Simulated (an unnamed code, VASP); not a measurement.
**Al in two plane-wave programs**

One calculation is typed for both programs; each brings its own data sets. How far apart do they land? The cell is taken from a series of runs on this material, whose earlier steps may have relaxed, scaled, displaced or heated it; both programs get it as it stands.

Calculated with the unnamed code; plane waves, with VASP 6.6.1 beside it; PBEsol.

## 1. Set-up

The cell holds 6 atoms: 6 Al. Cell: a = 2.719 Å, b = 5.244 Å, c = 31.880 Å, α = 90.0°, β = 90.0°, γ = 90.0°. It derives from Al. Vacuum lies along c.

Coordinates:

```xyz
6
Lattice="1.9229 1.9229 0.0000 -3.7081 3.7081 0.0000 0.0000 0.0000 31.8800" Properties=species:S:1:pos:R:3
Al   -0.2068    3.3694    6.2559
Al   -3.3006    3.9838    6.2559
Al   -0.1212    1.7329    8.5200
Al   -1.6641    3.8981    8.5200
Al   -1.5784    2.2616   10.7841
Al    1.5154    1.6472   10.7841
```

## 2. VASP: single point, PBEsol, pair 1

With cell and atoms fixed, the geometry can't cause a difference; cores, projectors, grids and the points listed under the comparison can.

Lines of VASP's logs that name or quote its potential files are left out.

The input, INCAR:

```
SYSTEM = Al
PREC = Accurate
ENCUT = 400
EDIFF = 1E-06
NELM = 120
ISMEAR = 1
SIGMA = 0.2
LREAL = .FALSE.
ALGO = Normal
GGA = PS
NBANDS = 15
LORBIT = 11
LWAVE = .FALSE.
LCHARG = .FALSE.
ISIF = 2
LDIPOL = .TRUE.
IDIPOL = 3
DIPOL = 0.5 0.5 0.267
LVHAR = .TRUE.
LASPH = .TRUE.
GGA_COMPAT = .FALSE.
NELMDL = -8
KPAR = 2
```

The input, POSCAR:

```
Al
1.0
    1.9228979708      1.9228979708      0.0000000000
   -3.7081466103      3.7081466103      0.0000000000
    0.0000000000      0.0000000000     31.8800272000
Al
6
Direct
    0.8223545735      0.4822181806      0.1962340462
    0.1776454265      0.9822181806      0.1962340462
    0.4190994560      0.2500000000      0.2672519677
    0.5809005440      0.7500000000      0.2672519677
    0.1776454265      0.5177818194      0.3382698892
    0.8223545735      0.0177818194      0.3382698892
```

The input, KPOINTS:

```
Automatic mesh
0
Gamma
14 8 1
0 0 0
```

Potentials, in the order of the species: Al (PBE family, release 64).

Run with:

```sh
$ mpirun -np 2 vasp_std
```

Numbers of over 12 decimals in the logs are rounded to 6 here.

Output:

```text
[banner, memory and clock lines left out]
running    2 mpi-ranks, on    1 nodes
 distrk:  each k-point on    1 cores,    2 groups
 distr:  one band on    1 cores,    1 groups

 POSCAR found type information on POSCAR Al
 POSCAR found :  1 types and       6 ions
|                                                                             |
|               ----> ADVICE to this user running VASP <----                  |
|                                                                             |
|     You enforced a specific xc type in the INCAR file but a different       |
|     [... a line on the potential file left out ...]
|     I HOPE YOU KNOW WHAT YOU ARE DOING!                                     |
|                                                                             |

 LDA part: xc-table for (Slater+PW92), standard interpolation
 POSCAR, INCAR and KPOINTS ok, starting setup
 FFT: planning ... GRIDC
 FFT: planning ... GRID_SOFT
 FFT: planning ... GRID
 WAVECAR not read
 entering main loop
       N       E                     dE             d eps       ncg     rms          rms(c)
DAV:   1     0.640301635544E+02    0.64030E+02   -0.45425E+03  1200   0.640E+02
DAV:   2    -0.205660081722E+02   -0.84596E+02   -0.79201E+02  1735   0.128E+02
DAV:   3    -0.236396282648E+02   -0.30736E+01   -0.30400E+01  1460   0.285E+01
DAV:   4    -0.237678540728E+02   -0.12823E+00   -0.12812E+00  2078   0.705E+00
DAV:   5    -0.237706487676E+02   -0.27947E-02   -0.27946E-02  2073   0.958E-01
DAV:   6    -0.237707709900E+02   -0.12222E-03   -0.12222E-03  2150   0.155E-01
DAV:   7    -0.237707800948E+02   -0.91049E-05   -0.91050E-05  2065   0.325E-02
DAV:   8    -0.237707806393E+02   -0.54450E-06   -0.54436E-06  1915   0.684E-03    0.387E+00
DAV:   9    -0.227433771435E+02    0.10274E+01   -0.22361E+00  1361   0.631E+00    0.210E+00
DAV:  10    -0.226066040297E+02    0.13677E+00   -0.23599E-01  1648   0.218E+00    0.814E-01
DAV:  11    -0.225725507673E+02    0.34053E-01   -0.41470E-02  1677   0.917E-01    0.320E-01
DAV:  12    -0.225653328784E+02    0.72179E-02   -0.94508E-03  1571   0.470E-01    0.132E-01
DAV:  13    -0.225660009526E+02   -0.66807E-03   -0.98687E-04  1686   0.182E-01    0.833E-02
DAV:  14    -0.225670535925E+02   -0.10526E-02   -0.30812E-03  1438   0.207E-01    0.445E-02
[...]
DAV:  18    -0.225707406226E+02   -0.28362E-03   -0.40117E-05  1403   0.208E-02    0.321E-03
DAV:  19    -0.225708644468E+02   -0.12382E-03   -0.80123E-06  1502   0.118E-02    0.303E-03
DAV:  20    -0.225709614851E+02   -0.97038E-04   -0.94995E-06  1261   0.110E-02    0.134E-03
DAV:  21    -0.225709688724E+02   -0.73874E-05   -0.26050E-07  1216   0.334E-03    0.968E-04
DAV:  22    -0.225709883176E+02   -0.19445E-04   -0.15261E-06  1178   0.387E-03    0.552E-04
DAV:  23    -0.225709922086E+02   -0.38910E-05   -0.75501E-08  1139   0.158E-03    0.223E-04
DAV:  24    -0.225709961667E+02   -0.39581E-05   -0.50403E-08   936   0.105E-03    0.268E-04
DAV:  25    -0.225709969669E+02   -0.80018E-06   -0.86366E-09   978   0.606E-04
   1 F= -.22570997E+02 E0= -.22570610E+02  d E =-.116209E-02
```

From OUTCAR (step 2):

```text
ion  position               nearest neighbor table
   1  0.822  0.482  0.196-   4 2.74   2 2.79   2 2.79   3 2.79   3 3.04   2 3.15   2 3.15
   2  0.178  0.982  0.196-   3 2.74   1 2.79   1 2.79   4 2.79   4 3.04   1 3.15   1 3.15
   3  0.419  0.250  0.267-   4 2.66   4 2.66   5 2.74   2 2.74   6 2.79   1 2.79   1 3.04   6 3.04

  LATTYP: Found a simple orthorhombic cell.
 ALAT       =     2.7193883894
 B/A-ratio  =     1.9284156864
 C/A-ratio  =    11.7232342848

 Subroutine GETGRP returns: Found  4 space group operations
 (whereof  1 operations were pure point group operations)

The static configuration has the point symmetry C_1 .
 The point group associated with its full space group is C_2h.

 Found     40 irreducible k-points:

   k-points           NKPTS =     40   k-points in BZ     NKDIM =     40   number of bands    NBANDS=     15

   dimension x,y,z NGX =    18 NGY =   36 NGZ =  210
   dimension x,y,z NGXF=    36 NGYF=   72 NGZF=  420

   ENCUT  =  400.0 eV  29.40 Ry    5.42 a.u.   4.43  8.55 51.99*2*pi/ulx,y,z

   NELECT =      18.0000    total number of electrons

 k-points in reciprocal lattice and weights: Automatic mesh
   0.00000000  0.00000000  0.00000000       0.009
   0.07142857  0.00000000  0.00000000       0.018
   0.14285714  0.00000000  0.00000000       0.018
   0.21428571  0.00000000  0.00000000       0.018
   0.28571429  0.00000000  0.00000000       0.018
   0.35714286  0.00000000  0.00000000       0.018
   0.42857143  0.00000000  0.00000000       0.018
   0.50000000  0.00000000  0.00000000       0.009
   0.00000000  0.12500000  0.00000000       0.018
[...]
0.42857143  0.50000000  0.00000000       0.018
   0.50000000  0.50000000  0.00000000       0.009

 dipolmoment           0.000000      0.000000      0.000002 electrons x Angstroem

 average (electrostatic) potential at core
       1 -81.7136       2 -81.7136       3 -81.4970       4 -81.4970       5 -81.7136
       6 -81.7136

 E-fermi :  -1.4407

 k-point     1 :       0.0000    0.0000    0.0000
  band No.  band energies     occupation
    ...
      6      -5.1646      2.00000
      7      -4.8892      2.00000
      8      -4.3620      2.00000
      9      -2.4282      2.00000
     10      -2.0564      2.00012
     11      -0.7446     -0.00001
     12       0.3455     -0.00000
     13       1.0601     -0.00000
     14       1.7260     -0.00000
     15       2.5256     -0.00000

 k-point     2 :       0.0714    0.0000    0.0000
  band No.  band energies     occupation
    ...
      6      -5.0701      2.00000
      7      -4.7902      2.00000
      8      -4.2664      2.00000
      9      -2.3353      2.00000
     10      -1.9627      2.00140
     11      -0.6489     -0.00000
     12       0.4321     -0.00000
     13       1.1554     -0.00000
     14       1.8244     -0.00000
     15       2.6277      0.00000

 k-point     3 :       0.1429    0.0000    0.0000
  band No.  band energies     occupation
    ...
      6      -4.7868      2.00000
      7      -4.4948      2.00000
      8      -3.9802      2.00000
      9      -2.0610      2.00010
     10      -1.6852      2.07091
     11      -0.3672     -0.00000
     12       0.6567     -0.00000
     13       1.4386     -0.00000
     14       2.0063     -0.00000
     15       2.1155     -0.00000

  Total       -0.3198559     -0.3198559      0.1023261      0.4504824      0.4369405     -0.4369405
  in kB       -1.1272055     -1.1272055      0.3606079      1.5875468      1.5398239     -1.5398239
  external PRESSURE =      -0.6312677 kB  Pullay stress =       0.0000000 kB

  energy-cutoff  :      400.00
  volume of cell :      454.63
      direct lattice vectors                 reciprocal lattice vectors
     1.922897971  1.922897971  0.000000000     0.260024197  0.260024197  0.000000000
    -3.708146610  3.708146610  0.000000000    -0.134838250  0.134838250  0.000000000
     0.000000000  0.000000000 31.880027200     0.000000000  0.000000000  0.031367602

 POSITION                                       TOTAL-FORCE (eV/Angst)
 -----------------------------------------------------------------------------------
     -0.20683      3.36944      6.25595         0.018071     -0.078242     -0.013058
     -3.30061      3.98380      6.25595         0.078242     -0.018071     -0.013058
     -0.12115      1.73292      8.52000        -0.091819     -0.091819      0.000000
     -1.66410      3.89812      8.52000         0.091819      0.091819      0.000000
     -1.57842      2.26160     10.78405        -0.018071      0.078242      0.013058
      1.51537      1.64724     10.78405        -0.078242      0.018071      0.013058
 -----------------------------------------------------------------------------------
    total drift:                                0.000001     -0.000001      0.000072

  FREE ENERGIE OF THE ION-ELECTRON SYSTEM (eV)
  ---------------------------------------------------
  free  energy   TOTEN  =       -22.5709969669 eV

  energy  without entropy=      -22.5698348805  energy(sigma->0) =      -22.57060960

 vacuum level on the upper side and lower side of the slab         2.640         2.639

 total charge
# of ion       s       p       d       tot
------------------------------------------
    1        0.459   0.314   0.000   0.772
    2        0.459   0.314   0.000   0.772
    3        0.439   0.366   0.000   0.805
    4        0.439   0.366   0.000   0.805
    5        0.459   0.314   0.000   0.772
    6        0.459   0.314   0.000   0.772
--------------------------------------------------
tot          2.713   1.987   0.000   4.700

[... 3 further parts left out ...]
```

The run ends at a pressure of -0.06 GPa, with forces up to 0.13 eV/Å.

## 3. The unnamed code: single point, PBEsol, pair 1

The unnamed code runs on its PAW soft_1 files.

The same cell, functional, mesh and smearing now go to the unnamed code, which takes its cutoff from its data sets.

The input, input.yaml:

```yaml
crystal:
  lattice:
    - [1.9228979708, 1.9228979708, 0.0]
    - [-3.7081466103, 3.7081466103, 0.0]
    - [0.0, 0.0, 31.8800272]
  atoms:
    - { symbol: Al, position: [0.8223545735, 0.4822181806, 0.1962340462] }
    - { symbol: Al, position: [0.1776454265, -0.0177818194, 0.1962340462] }
    - { symbol: Al, position: [0.419099456, 0.25, 0.2672519677] }
    - { symbol: Al, position: [0.580900544, 0.75, 0.2672519677] }
    - { symbol: Al, position: [0.1776454265, 0.5177818194, 0.3382698892] }
    - { symbol: Al, position: [0.8223545735, 0.0177818194, 0.3382698892] }
  periodic: [true, true, false]
kpoints:
  mp_grid: { grid: [14, 8, 1] }
hamiltonian:
  xc: pbesol
  pseudopotentials: { kind: paw, paw: { folder: soft_1 }, xc_functional: pbe }
scf:
  occupations: { method: methfessel_paxton, width: 0.2 }
output:
  forces: true
  stress: true
  eigenvalues: true
```

Run with:

```sh
$ dft run input.yaml --threads 4 --pin off --max-ram 16384MiB --backend cpu --events-out ev --progress --plain --runs-dir out
```

Output:

```text
Engine: dft, aarch64-unknown-linux-gnu
Pseudopotentials: kind: paw
Pseudopotential: Al, paw, valence charge 3, recommended cutoff 420 eV (normal), soft_1/Al.paw
Functional definition: PBEsol
  exchange = pbesol_x
  correlation = pbesol_c
Crystal: 6 atoms, lattice volume = 454.634 Å³
Basis set: ecut = 420 eV, 8931 PW (Γ), exchange–correlation on 40×72×432 points (8 copies of the dense FFT grid, shifted against one another)
Bands: 15, of which v1, the nominal top of the filled ones, is band 9 counted from 1 (8 counted from 0)
Symmetry: 4 space group operations
Space group: P2/c (ITA 13), of the structure as read, at distance tolerance 7.7e-5 Å
k-points: 40 of 112
Non-local potential: Al, projectors of the file, l = 0: 2, l = 1: 2, l = 2: 1
PAW form: soft (Blöchl's): semilocal exchange-correlation on the pseudo side does not see the compensation charge
PAW frozen core: Al, regenerated for the run's functional, and the local potential with it (the file was generated under x = pbe(κ = 0.804, μ = 0.219515), c = pbe(β = 0.066725))
PAW one-centre angular grid: Al, 110 points (default); XC on 64 Gauss nodes
Initial density: superposition of atomic densities (neutral atoms: chi_scale 0, normalization atom)
Initial wavefunctions: pseudopotential atomic-orbital guess
Functional: x = pbesol(κ = 0.804, μ = 0.123457), c = pbesol(β = 0.046)
SCF iter   1: F=—  HF=-3146.547448 eV  |F-HF|=—  |Δ(HF+E_count)|=         —  Δρ=1.42e-2  dr2=6.56e0  ethr=3.10e-3  ⟨swp⟩=11.6  Hψ=6082  notcnv=0
preconditioner: auto → LDOS  [metal: Δε(μ)=0.083 eV  Ē_g=6.475 eV  σ=0.200 eV  W_gap=0.34  n_scr=38 (ndim 8)  ℏωp=7.4 eV  f_vac=0.667  D(μ)=2.01/eV (n_scr^D=8)  β→1.0]
SCF iter   2: F=—  HF=-3145.833166 eV  |F-HF|=—  |Δ(HF+E_count)|=   7.14e-1  S|Δr|=    0.00e0  Δρ=9.89e-3  dr2=3.91e0  ethr=3.10e-3  ⟨swp⟩=4.8  Hψ=1958  notcnv=0  defer=27
SCF iter   3: F=—  HF=-3145.317751 eV  |F-HF|=—  |Δ(HF+E_count)|=   5.15e-1  S|Δr|=    0.00e0  Δρ=1.35e-3  dr2=3.46e-2  ethr=3.10e-3  ⟨swp⟩=4.3  Hψ=1692  notcnv=0  defer=16
SCF iter   4: F=—  HF=-3145.313273 eV  |F-HF|=—  |Δ(HF+E_count)|=   4.48e-3  S|Δr|=    0.00e0  Δρ=1.93e-4  dr2=2.12e-4  ethr=1.92e-4  ⟨swp⟩=2.6  Hψ=1094  notcnv=0  defer=16
SCF iter   5: F=—  HF=-3145.313439 eV  |F-HF|=—  |Δ(HF+E_count)|=   1.66e-4  S|Δr|=    0.00e0  Δρ=4.84e-5  dr2=1.34e-5  ethr=1.18e-6  ⟨swp⟩=3.4  Hψ=1388  notcnv=0  defer=16
SCF iter   6: F=—  HF=-3145.313480 eV  |F-HF|=—  |Δ(HF+E_count)|=   4.05e-5  S|Δr|=    0.00e0  Δρ=7.06e-6  dr2=5.14e-7  ethr=7.42e-8  ⟨swp⟩=3.0  Hψ=1142  notcnv=0  defer=16
SCF iter   7: F=-3145.313481 eV  HF=-3145.313481 eV  |F-HF|=4.97e-8  |Δ(HF+E_count)|=   7.94e-7  S|Δr|=    0.00e0  Δρ=1.04e-6  dr2=7.52e-9  ethr=5.56e-10  ⟨swp⟩=16.9  Hψ=5569  notcnv=0
SCF 1 converged in 7 iterations: F = -3145.313481 eV  dr2 = 7.52e-9
  greatest PAW one-centre occupation: 0.473 electrons in one spin orbital (limit 2), on the Al atom at site 5 (counted from 0), in its partial waves of l = 0
SCF converged after 7 iterations
Stability not checked: this state was not tested for a lower state beside it, because cold or Methfessel-Paxton smearing, or corrected tetrahedra, fill the levels in a way that the test cannot read (fill_not_monotonic; see scf.lower_state_search)
Free energy (F): -3145.313481 eV
Harris-Foulkes:  -3145.313481 eV  (|F-HF|=4.97e-8)
Internal energy: -3145.312196 eV  (E = F + TS)
E sigma→0 (E₀):  -3145.313160 eV
Entropy (-TS):   -0.001284 eV (-0.214 meV/atom)
Fermi energy:    -4.079881 eV
--- Per-component energies (eV) ---
  E_band       = -146.929709
  E_kinetic    = 129.786590
  E_local      = -11708.055053  (includes V_loc(G=0)·N_el)
  E_nonlocal   = 62.210274
  E_hartree    = 5780.556814
  E_xc         = -220.657938
  E_vxc        = -171.025584  (∫ρ·V_xc dr)
  E_paw        = -2740.500641  (= ΣΔE_a)
  E_vpaw       = -20.953994  (= ΣTr[D̂ρ^β])
  E_aug_tail   = -0.000015  (compensation charges beyond the density's cutoff)
  E_ewald      = 5551.232938
  E_core_change = 0.114834  (= ΣΔE_core)
  E_smearing   = -0.001284  (= −TS)
  E_closure    = -0.000000  (closes the sum)
  Σ components = -3145.313481   (vs F -3145.313481, Δ=0.00e0)
--- Forces (eV/Å), atoms counted from 1 ---
  atom   1  Al     0.01783327    -0.07829130    -0.00864350
  atom   2  Al     0.07829130    -0.01783327    -0.00864350
  atom   3  Al    -0.09118126    -0.09118126     0.00000000
  atom   4  Al     0.09118126     0.09118126     0.00000000
  atom   5  Al    -0.01783327     0.07829130     0.00864350
  atom   6  Al    -0.07829130     0.01783327     0.00864350
  max |Σ_I F_I| component: 2.78e-17 eV/Å
--- 2D stress c σ (N/m, compression-positive) ---
       -0.413241       0.501316       0.000000
        0.501316      -0.413241       0.000000
        0.000000       0.000000       0.000000
  P = ½ c Tr σ = -0.4132 N/m
--- Band table (eV; the first three rows and the last of 40) ---
  k-point 0: bands = [... 5 lower, -7.7969, -7.5303, -6.9949, -5.0663, -4.6941, -3.3831, -2.2936, -1.5815 (-1.5815°), ... 2 higher]
  k-point 1: bands = [... 5 lower, -8.0461, -6.9161, -6.3041, -6.0669, -3.5531, -3.3046, -3.1508, -0.8329 (-0.8339°), ... 2 higher]
  k-point 2: bands = [... 5 lower, -7.2048, -6.6798, -6.4444, -4.8158, -4.1529, -3.0725, -2.1021, -0.5908 (-0.5918°), ... 2 higher]
  k-point 39: bands = [... 5 lower, -6.9656, -6.6042, -6.6042, -4.0759, -4.0759, -3.8116, -3.8116, -1.0973, ... 2 higher]
  ° read free of the cell's end (the report's vacuum.weakly_bound_levels)
```

The job ended after 4.9 s (4 threads of Arm Neoverse V2, shared host; peak memory 0.79 GiB).

In the SCF lines HF is the Harris–Foulkes energy and dr2 the Hartree energy of the density residual, in eV; the loop may stop once dr2 is under the threshold and the program's other checks hold. Hψ counts applications of the Hamiltonian.

## 4. Differences

Known differences besides the potentials themselves: the unnamed code cuts the interaction across the vacuum, VASP repeats the sheet with a dipole correction (LDIPOL); the cutoff is 420 eV in the unnamed code and 400 eV in VASP; the unnamed code makes its cores anew for this functional, VASP keeps those of its PBE data sets. Total energies have different zeros and are not compared.

Forces (eV/Å; atoms numbered as in POSCAR):

| atom | unnamed code x, y, z | VASP x, y, z |
| --- | --- | --- |
| Al1 | 0.018, -0.078, -0.009 | 0.018, -0.078, -0.013 |
| Al2 | 0.078, -0.018, -0.009 | 0.078, -0.018, -0.013 |
| Al3 | -0.091, -0.091, 0.000 | -0.092, -0.092, 0.000 |
| Al4 | 0.091, 0.091, 0.000 | 0.092, 0.092, 0.000 |
| Al5 | -0.018, 0.078, 0.009 | -0.018, 0.078, 0.013 |
| Al6 | -0.078, 0.018, 0.009 | -0.078, 0.018, 0.013 |

The forces differ by 2.1 meV/Å r.m.s., which is 3.6 % of the r.m.s. force of 0.058 eV/Å (both taken over all components). Where the cell holds vacuum, a pressure given here is an average over it and none of the material.

## 5. VASP: single point, PBEsol, pair 2

With cell and atoms fixed, the geometry can't cause a difference; cores, projectors, grids and the points listed under the comparison can.

INCAR is that of step 2.

The input, POSCAR:

```
Al
1.0
    1.9228979708      1.9228979708      0.0000000000
   -3.7081466103      3.7081466103      0.0000000000
    0.0000000000      0.0000000000     31.8800272000
Al
6
Direct
    0.8223545735      0.4741355354      0.1962340462
    0.1776454265      0.9741355354      0.1962340462
    0.3823264815      0.2500000000      0.2672519677
    0.6176735185      0.7500000000      0.2672519677
    0.1776454265      0.5258644646      0.3382698892
    0.8223545735      0.0258644646      0.3382698892
```

KPOINTS is that of step 2.

Run with:

```sh
$ mpirun -np 2 vasp_std
```

Output:

```text
[banner, memory and clock lines left out]
running    2 mpi-ranks, on    1 nodes
[...]
[... a notice as in an earlier step ...]

 LDA part: xc-table for (Slater+PW92), standard interpolation
 POSCAR, INCAR and KPOINTS ok, starting setup
[...]
entering main loop
       N       E                     dE             d eps       ncg     rms          rms(c)
DAV:   1     0.639421196185E+02    0.63942E+02   -0.45423E+03  1200   0.640E+02
DAV:   2    -0.206094004216E+02   -0.84552E+02   -0.79169E+02  1735   0.128E+02
DAV:   3    -0.236725329844E+02   -0.30631E+01   -0.30307E+01  1474   0.285E+01
DAV:   4    -0.237995043231E+02   -0.12697E+00   -0.12685E+00  2078   0.703E+00
[...]
DAV:  23    -0.226109418074E+02   -0.37925E-05   -0.80865E-08  1132   0.162E-03    0.252E-04
DAV:  24    -0.226109457461E+02   -0.39387E-05   -0.52644E-08   943   0.105E-03    0.250E-04
DAV:  25    -0.226109465143E+02   -0.76825E-06   -0.76755E-09  1006   0.591E-04
   1 F= -.22610947E+02 E0= -.22609966E+02  d E =-.294056E-02
```

OUTCAR, selected parts (step 5):

```text
  Total       -0.6414248     -0.6414248      0.1541135      0.8288581      0.5642122     -0.5642122
  in kB       -2.2604478     -2.2604478      0.5431121      2.9209825      1.9883426     -1.9883426
  external PRESSURE =      -1.3259278 kB  Pullay stress =       0.0000000 kB

 POSITION                                       TOTAL-FORCE (eV/Angst)
 -----------------------------------------------------------------------------------
     -0.17686      3.33947      6.25595         0.000074     -0.124322     -0.018799
     -3.27064      3.95383      6.25595         0.124322     -0.000074     -0.018799
     -0.19186      1.66221      8.52000        -0.090769     -0.090769      0.000000
     -1.59339      3.96883      8.52000         0.090769      0.090769      0.000000
     -1.60839      2.29158     10.78405        -0.000074      0.124322      0.018799
      1.48539      1.67721     10.78405        -0.124322      0.000074      0.018799
 -----------------------------------------------------------------------------------
    total drift:                                0.000000     -0.000000      0.000073

  FREE ENERGIE OF THE ION-ELECTRON SYSTEM (eV)
  ---------------------------------------------------
  free  energy   TOTEN  =       -22.6109465143 eV

  energy  without entropy=      -22.6080059573  energy(sigma->0) =      -22.60996633

[... 2 parts as in an earlier step ...]

[... 1 further part left out ...]
[key lines of the parts left out:]
E-fermi :  -1.4460
```

The run ends at a pressure of -0.13 GPa, with forces up to 0.13 eV/Å.

(Continued in part 2 of 2.)

[Lines on the potential files, build, host, timing and source positions are cut from VASP's logs without a mark.]

[Logs are printed without paths, hosts, clocks, repeated set-up lines and the standing remarks that a program may print on its own settings, such as how far it seeks lower states.]

[Hosts, paths, dates, database ids (printed as entryN), source tags and the programs' standing remarks are cut or masked in the printed files.]

[VASP runs that did not converge can be left out without a line of their own.]
